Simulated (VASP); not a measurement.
Band gaps of SrZn2As2 (space group P-3m1) from VASP (PAW), without and with spin-orbit coupling. Semilocal levels are at their own relaxed cell, hybrids and mBJ at PBE's; 0.00 means no gap at that level.

The cell of the PBEsol run:

```cif
data_As2SrZn2
_chemical_formula_sum 'Sr1 Zn2 As2'
_space_group_name_H-M_alt 'P 1'
_space_group_IT_number 1
_cell_length_a 4.18612
_cell_length_b 4.18612
_cell_length_c 7.17967
_cell_angle_alpha 90.000
_cell_angle_beta 90.000
_cell_angle_gamma 120.000
loop_
_space_group_symop_operation_xyz
  'x, y, z'
loop_
_atom_site_label
_atom_site_type_symbol
_atom_site_fract_x
_atom_site_fract_y
_atom_site_fract_z
_atom_site_occupancy
Sr1 Sr 0.00000 0.00000 0.00000 1
Zn1 Zn 0.66667 0.33333 0.37082 1
Zn2 Zn 0.33333 0.66667 0.62918 1
As1 As 0.66667 0.33333 0.73017 1
As2 As 0.33333 0.66667 0.26983 1
```

```json
[
 {"level": "PBEsol", "gap without SOC (eV)": "0.31", "gap with SOC (eV)": "…", "shift (eV)": "…"}
]
```

### Question
Fill in the missing entries.

### Answer

- PBEsol, gap with SOC (eV): 0.21
- PBEsol, shift (eV): -0.10

Only levels that ran to the end are used. Left out are those held back, those with too coarse a band path, GW runs whose mesh misses a band edge, hybrids' fits of cells that aren't cubic and levels without matching references; a question may draw on a part of the rest.

The structure comes from a computed database's SrZn2As2 entry (P-3m1); how it stands against other phases isn't given here. It was relaxed first. Symmetry was kept, so distortions that lower it aren't found.
